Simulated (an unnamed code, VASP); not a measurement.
# Cross-check of InBiH2 (honeycomb InBi sheet capped with H on both sides) between VASP and the unnamed code, part 2 of 2

One calculation is typed for both programs; each brings its own data sets. How far apart do they land? Of the first pair: The structure shown is the end of the unnamed-code relaxation below.

VASP 6.6.1 and the unnamed code.

So far: The structure; the unnamed code: relaxation, PBE; VASP: single point, PBE, cell relaxed in part, pair 1.

## 3. VASP: single point, PBE, cell relaxed in part, pair 1 (continued)

Level of this step: VASP Kohn-Sham DFT of a periodic cell, PBE, VASP PAW PBE potentials, recommended; plane waves and PAW (In_d, Bi_d, H) (VASP).

Numbers of over 12 decimals in the logs are rounded to 6 here.

OUTCAR, selected parts (step 3):

```text
 ion  position               nearest neighbor table
   1  0.333  0.667  0.525-   3 1.75   2 2.96   2 2.96   2 2.96
   2  0.667  0.333  0.476-   4 1.79   1 2.96   1 2.96   1 2.96
   3  0.333  0.667  0.628-   1 1.75
   4  0.667  0.333  0.371-   2 1.79

----------------------------------------------------------------------------------------

  volume of cell :     356.1567

  direct lattice vectors                    reciprocal lattice vectors
     4.901210756  0.000000000  0.000000000     0.204031218  0.117797479  0.000000000
    -2.450605378  4.244573024  0.000000000     0.000000000  0.235594957  0.000000000
     0.000000000  0.000000000 17.120000000     0.000000000  0.000000000  0.058411215

 Following reciprocal coordinates:
            Coordinates               Weight
  0.000000  0.000000  0.000000      1.000000
  0.166667  0.000000  0.000000      6.000000
  0.333333  0.000000  0.000000      6.000000
  0.500000  0.000000  0.000000      3.000000
  0.166667  0.166667  0.000000      6.000000
  0.333333  0.166667  0.000000     12.000000
  0.333333  0.333333  0.000000      2.000000
   k-points           NKPTS =      7   k-points in BZ     NKDIM =      7   number of bands    NBANDS=     23
   number of dos      NEDOS =    301   number of ions     NIONS =      4
   total plane-waves  NPLWV = 165888
   dimension x,y,z NGX =    36 NGY =   36 NGZ =  128
   dimension x,y,z NGXF=    72 NGYF=   72 NGZF=  256
   ions per type =               1   1   2
   NGX,Y,Z   is equivalent  to a cutoff of  12.21, 12.21, 12.43 a.u.
   NGXF,Y,Z  is equivalent  to a cutoff of  24.42, 24.42, 24.86 a.u.
 SYSTEM =  unknown system
   PREC   = accura    normal or accurate (medium, high low for compatibility)
   ISTART =      0    job   : 0-new  1-cont  2-samecut
   ICHARG =      2    charge: 1-file 2-atom 10-const
   ISPIN  =      1    spin polarized calculation?
   LNONCOLLINEAR =      F non collinear calculations
[...]
IMIX   =      4    mixing-type and parameters
     AMIX     =   0.40;   BMIX     =  1.00
     AMIX_MAG =   1.60;   BMIX_MAG =  1.00
  volume/ion in A,a.u.               =      89.04       600.87
  Fermi-wavevector in a.u.,A,eV,Ry     =   0.717632  1.356127  7.006933  0.514995
  Thomas-Fermi vector in A             =   1.806361
   LORBIT       =      0    0 simple, 1 ext, 2 COOP (PROOUT), +10 PAW based schemes
   GGA     = PE    functional components
   LHFCALC =     F    Hartree Fock is set to
   AEXX    =    0.0000 exact exchange contribution
   IVDW    =     0    specifies the selected vdW correction
   LEPSILON=     F    determine dielectric tensor
   LRPA    =     F    only Hartree local field effects (RPA)
 non-spin polarized calculation
  energy-cutoff  :      520.00
  volume of cell :      356.16
 maximum number of plane-waves:      9639
   NGX = 19   NGY = 19   NGZ = 63

 number of electron      30.0000004 magnetization

 Free energy of the ion-electron system (eV)
  ---------------------------------------------------
  PAW double counting   =      3792.39418961    -3756.37710246
  entropy T*S    EENTRO =        -0.00233197
  ext. energy  EPLUGINS =         0.00000000
  ---------------------------------------------------
  free energy    TOTEN  =       -12.01081273 eV

  energy without entropy =      -12.00848076  energy(sigma->0) =      -12.00964675

 E-fermi :  -2.9683

 val. band max:       -3.1049803620   @ k =   0.0000   0.0000   0.0000
 cond. band min:      -2.8699086807   @ k =   0.0000   0.0000   0.0000
 fundamental gap:      0.2350716813
 Fermi energy:        -2.9682508332

 k-point     1 :       0.0000    0.0000    0.0000
  band No.  band energies     occupation
      1     -25.1375      2.00000
      2     -25.0665      2.00000
      3     -25.0665      2.00000
      4     -25.0458      2.00000
      5     -25.0458      2.00000
      6     -17.0995      2.00000
      7     -17.0882      2.00000
      8     -17.0882      2.00000
      9     -16.9480      2.00000
     10     -16.9480      2.00000
     11     -13.8254      2.00000
     12      -7.8648      2.00000
     13      -5.2551      2.00000
     14      -3.1050      1.87808
     15      -3.1050      1.87807
     16      -2.8699      0.24546
     17       0.4322      0.00000
     18       0.8239      0.00000
     19       0.8239      0.00000
     20       1.4942      0.00000
     21       2.1082      0.00000
     22       2.5397      0.00000
     23       3.5638      0.00000

 k-point     2 :       0.1667    0.0000    0.0000
  band No.  band energies     occupation
      1     -25.1371      2.00000
      2     -25.0670      2.00000
      3     -25.0663      2.00000
      4     -25.0459      2.00000
      5     -25.0453      2.00000
      6     -17.1130      2.00000
      7     -17.0830      2.00000
      8     -17.0783      2.00000
      9     -16.9519      2.00000
     10     -16.9492      2.00000
     11     -13.7122      2.00000
     12      -7.9135      2.00000
     13      -5.5084      2.00000
     14      -4.2834      2.00000
     15      -3.4142      1.99973
     16      -1.5373      0.00000
     17       0.2781      0.00000
     18       0.8914      0.00000
     19       1.4182      0.00000
     20       1.7364      0.00000
     21       2.2062      0.00000
     22       2.7577      0.00000
     23       3.8031      0.00000

 k-point     3 :       0.3333    0.0000    0.0000
  band No.  band energies     occupation
      1     -25.1364      2.00000
      2     -25.0679      2.00000
      3     -25.0659      2.00000
      4     -25.0460      2.00000
      5     -25.0441      2.00000
      6     -17.1303      2.00000
      7     -17.0725      2.00000
      8     -17.0684      2.00000
      9     -16.9594      2.00000
     10     -16.9517      2.00000
     11     -13.4592      2.00000
     12      -8.1560      2.00000
     13      -6.0226      2.00000
     14      -4.7352      2.00000
     15      -3.8885      2.00000
     16      -1.3309      0.00000
     17       0.4178      0.00000
     18       1.3497      0.00000
     19       2.3236      0.00000
     20       2.3923      0.00000
     21       2.7897      0.00000
     22       3.1719      0.00000
     23       3.8849      0.00000

------------------------ aborting loop because EDIFF is reached ----------------------------------------

  FORCE on cell =-STRESS in cart. coord.  units (eV):
  Direction    XX          YY          ZZ          XY          YZ          ZX
  --------------------------------------------------------------------------------------
  augment   293.73215   293.73214   292.86463    -0.00001     0.00000    -0.00000
  -------------------------------------------------------------------------------------
  Total       -0.1334642     -0.1334642     -0.0895453      0.0000000      0.0000000     -0.0000000
  in kB       -0.6003909     -0.6003909     -0.4028213      0.0000000      0.0000000     -0.0000000
  external PRESSURE =      -0.5345343 kB  Pullay stress =       0.0000000 kB

 VOLUME and BASIS-vectors are now :
 -----------------------------------------------------------------------------
  energy-cutoff  :      520.00
  volume of cell :      356.16
      direct lattice vectors                 reciprocal lattice vectors
     4.901210756  0.000000000  0.000000000     0.204031218  0.117797479  0.000000000
    -2.450605378  4.244573024  0.000000000     0.000000000  0.235594957  0.000000000
     0.000000000  0.000000000 17.120000000     0.000000000  0.000000000  0.058411215

 POSITION                                       TOTAL-FORCE (eV/Angst)
 -----------------------------------------------------------------------------------
     -0.00000      2.82972      8.99639         0.000000     -0.000000      0.006922
      2.45061      1.41486      8.14446        -0.000000      0.000000     -0.004503
     -0.00000      2.82972     10.74753         0.000000     -0.000000     -0.011417
      2.45061      1.41486      6.35162        -0.000000     -0.000000      0.008999
 -----------------------------------------------------------------------------------
    total drift:                               -0.000000      0.000000      0.000559

  FREE ENERGIE OF THE ION-ELECTRON SYSTEM (eV)
  ---------------------------------------------------
  free  energy   TOTEN  =       -12.0108127331 eV

  energy  without entropy=      -12.0084807632  energy(sigma->0) =      -12.00964675

[... 4 further parts left out ...]
```

## 4. Comparison

Known differences besides the potentials themselves: the cutoff is 420 eV in the unnamed code and 520 eV in VASP; the unnamed code's pressure holds a Pulay correction, VASP's none. Total energies have different zeros and are not compared.

Compared:

| quantity | unnamed code | VASP | difference |
| --- | --- | --- | --- |
| pressure (GPa) | -0.03 | -0.05 | +0.02 |
| gap on the k mesh (eV) | 0.242 | 0.235 | +0.007 |

The largest component of a force difference here is 13 meV/Å. A gap on the mesh is an upper bound, since the band edges may lie between its points; neither run holds spin-orbit coupling, which can move the band edges of a compound of Bi. Where the cell holds vacuum, a pressure given here is an average over it and none of the material.

## 5. The unnamed code: relaxation, PBE

The two programs are compared at the cell with which this relaxation starts, whose forces are those of its first step.

The structure compared here is the start of the unnamed-code relaxation; VASP solves that cell, so the two are compared at the walk's first step.

This is the run of step 2 again, met here at its other cell.

## 6. VASP: single point, PBE, start cell, pair 2

The same cell, functional, mesh and smearing now go to VASP, with its own data sets.

INCAR reads:

```
ALGO = Normal
EDIFF = 1E-6
ENCUT = 520
GGA = PE
ISIF = 2
ISMEAR = -1
LASPH = T
LCHARG = F
LREAL = F
LWAVE = F
NBANDS = 23
NELM = 100
PREC = Accurate
SIGMA = 0.05
```

POSCAR reads:

```
InBiH2
1.0
    4.9135262771      0.0000000000      0.0000000000
   -2.4567631386      4.2552385782      0.0000000000
    0.0000000000      0.0000000000     17.1200000000
In Bi H
1 1 2
Direct
    0.3333333333      0.6666666667      0.5250360957
    0.6666666667      0.3333333333      0.4762102314
    0.3333333333      0.6666666667      0.6272798740
    0.6666666667      0.3333333333      0.3714737888
```

KPOINTS reads:

```
k-points
0
Gamma
  6 6 1
```

PAW data sets: In_d, Bi_d and H (PBE family, release 64).

On the command line:

```
$ mpirun -np 1 vasp_std > vasp.out
```

The log of the run:

```text
[... set-up lines as in an earlier step ...]
 entering main loop
N       E                     dE             d eps       ncg     rms          rms(c)
DAV:   1     0.216462743690E+03    0.21646E+03   -0.12755E+04   362   0.998E+02
DAV:   2     0.549832188042E+01   -0.21096E+03   -0.20637E+03   364   0.275E+02
DAV:   3    -0.120918143280E+02   -0.17590E+02   -0.17527E+02   407   0.106E+02
DAV:   4    -0.126433647215E+02   -0.55155E+00   -0.55142E+00   397   0.223E+01
[...]
DAV:  21    -0.120100780530E+02   -0.48059E-05   -0.11812E-07   287   0.107E-03    0.110E-03
DAV:  22    -0.120100792355E+02   -0.11826E-05   -0.23993E-08   283   0.753E-04    0.427E-04
DAV:  23    -0.120100798168E+02   -0.58130E-06   -0.11889E-08   260   0.529E-04
   1 F= -.12010080E+02 E0= -.12008845E+02  d E =-.246869E-02
```

Hardware: 1 MPI rank of an x86-64 processor (model not recorded), shared host.

Parts of OUTCAR (step 6):

```text
 POSITION                                       TOTAL-FORCE (eV/Angst)
 -----------------------------------------------------------------------------------
     -0.00000      2.83683      8.98862        -0.000000     -0.000000      0.018554
      2.45676      1.41841      8.15272         0.000000      0.000000     -0.029614
     -0.00000      2.83683     10.73903         0.000000     -0.000000      0.004630
      2.45676      1.41841      6.35963         0.000000      0.000000      0.006431
 -----------------------------------------------------------------------------------
    total drift:                               -0.000000      0.000000      0.000364

  FREE ENERGIE OF THE ION-ELECTRON SYSTEM (eV)
  ---------------------------------------------------
  free  energy   TOTEN  =       -12.0100798168 eV

  energy  without entropy=      -12.0076111277  energy(sigma->0) =      -12.00884547

[... 1 further part left out ...]
[key lines of the parts left out:]
E-fermi :  -3.0073
```

## 7. Side by side

The largest component of a force difference here is 13 meV/Å. Where the cell holds vacuum, a pressure given here is an average over it and none of the material.

## 8. What came out

```json
{
  "difference in gap on the k mesh (single point, PBE, cell relaxed in part, pair 1)": "0.0070 eV",
  "r.m.s. force difference (single point, PBE, cell relaxed in part, pair 1)": "6.1 meV/Å",
  "r.m.s. force difference (single point, PBE, start cell, pair 2)": "6.1 meV/Å"
}
```

What this shows: The r.m.s. force difference is 6.1 meV/Å (single point, PBE, start cell, pair 2), within the 12 meV/Å picked in this series as the mark of a large difference. How closely two codes agree says nothing of how well the functional describes the real material.

[Lines on the potential files, build, host, timing and source positions are cut from VASP's logs without a mark.]

[Logs are printed without paths, hosts, clocks, repeated set-up lines and the standing remarks that a program may print on its own settings, such as how far it seeks lower states.]

[Hosts, paths, dates, database ids (printed as entryN), source tags and the programs' standing remarks are cut or masked in the printed files.]

[VASP runs that did not converge can be left out without a line of their own.]
